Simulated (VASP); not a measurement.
Wanted: the native input for a VASP 6.6.1 run.

```yaml
Task: single point
Functional: PBE
Dispersion: D3(BJ)
Potentials_or_basis: VASP PAW PBE potentials, release 64 (Ga_d, Bi_d, H)
Cutoff: 520 eV
k_mesh: 6 × 6 × 1
Occupations: gaussian, width 0.05 eV
Spin: no spin polarisation
Dipole_correction: yes
Further_INCAR_settings: ALGO = Fast; EDIFF = 1e-07; NBANDS = 40
```

The structure of GaBiH2 lies in POSCAR:

```
GaBiH2
1.0
    4.5372803973      0.0000000000      0.0000000000
   -2.2686401987      3.9294000882      0.0000000000
    0.0000000000      0.0000000000     25.8582420317
Ga Bi H
2 2 4
Direct
    0.3333333333      0.6666666667      0.2748435897
    0.8888888889      1.0000000000      0.5370083961
    0.6666666667      0.3333333333      0.2433009407
    0.5555555556      1.3333333333      0.5054657471
    0.3333333333      0.6666666667      0.3356423459
    0.6666666667      0.3333333333      0.1740257514
    0.8888888889      1.0000000000      0.5978071523
    0.5555555556      1.3333333333      0.4361905578
```

The cell was built by a generator and needn't be a form met in nature.

The cell isn't the ideal one: upper layer slid by (2/9, 6/9) of the cell.

The input as run:

INCAR

```
SYSTEM = GaBiH2
  PREC = Accurate
  ENCUT = 520
  EDIFF = 1E-7
  ISMEAR = 0
  SIGMA = 0.05
  LREAL = .False.
  LASPH = .True.
  NELM = 100
  ALGO = Fast
  ISIF = 2
  LWAVE = .False.
  LCHARG = .True.
  LDIPOL = .True.
  IDIPOL = 3
  DIPOL = 0.5 0.5 0.388
  GGA = PE
  IVDW = 12
  LELF = .True.
  LVHAR = .True.
  LVACPOTAV = .True.
  NBANDS = 40
```

KPOINTS

```
Automatic mesh
0
Gamma
  6 6 1
  0 0 0
```

Potentials or basis: VASP PAW PBE potentials, release 64 (Ga_d, Bi_d, H).

The run is started by

```sh
$ cat potpaw_PBE.64/Ga_d/POTCAR potpaw_PBE.64/Bi_d/POTCAR potpaw_PBE.64/H/POTCAR > POTCAR
$ mpirun -np 1 vasp_std > vasp.out
```

Results of the run:

* Largest force: 0.066 eV/Å
* Band gap on the k mesh: 0.08 eV, direct
* Dispersion energy per atom: -0.097 eV
* Ionisation potential of the upper face: 5.24 eV

Caveat: spin-orbit coupling is left out, which as a rule narrows the gap of such compounds by several tenths of an eV.

It took 13 min on 1 thread of Intel(R) Xeon(R) Platinum 8259CL CPU @ 2.50GHz (Skylake/Cascade Lake) (shared host), peak memory 0.76 GiB.
